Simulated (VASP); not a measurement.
The cell holds one KI (rock salt) (100) slab, with vacuum along c, ions free to move until forces fall under 0.03 eV/Å, no reconstruction beyond this cell, dipole correction on. Ionisation potential and electron affinity count from the cell's own band edges, surface states included.

Data:

```yaml
crystal:
  lattice:
    - [5.08281, 0.00000, 0.00000]
    - [0.00000, 5.08281, 0.00000]
    - [0.00000, 0.00000, 29.62709]
  atoms:
    - { symbol: K, position: [0.00000, 0.50000, 0.31948] }
    - { symbol: K, position: [0.50000, 0.00000, 0.43917] }
    - { symbol: K, position: [0.00000, 0.50000, 0.56083] }
    - { symbol: K, position: [0.50000, 0.00000, 0.68052] }
    - { symbol: I, position: [0.00000, 0.50000, 0.43908] }
    - { symbol: I, position: [0.50000, 0.00000, 0.31697] }
    - { symbol: I, position: [0.00000, 0.50000, 0.68303] }
    - { symbol: I, position: [0.50000, 0.00000, 0.56092] }
```

The numbers are results of PBE GGA, VASP's PBE PAW potentials (set 64) (plane waves; VASP), not measurements. Settings: 400 eV cut-off, 4×4×1 Γ-centred mesh, Gaussian smearing of 0.050 eV, potentials K_sv I.

Slab and bulk use different k-meshes, so the surface energy is good to a few per cent at best. Unless said otherwise, spin-orbit coupling is left out, though it shifts the bands of the heavy elements here.

Q: Predict its surface energy, ionisation potential, electron affinity, band gap (on the k-mesh).

A: 
```json
{
  "surface_energy": "0.08 J/m^2",
  "ionisation_potential": "5.67 eV",
  "electron_affinity": "1.78 eV",
  "band gap (on the k-mesh)": "3.89 eV"
}
```

The cell is a thin slab with vacuum, built from KI (rock salt): (100) face.
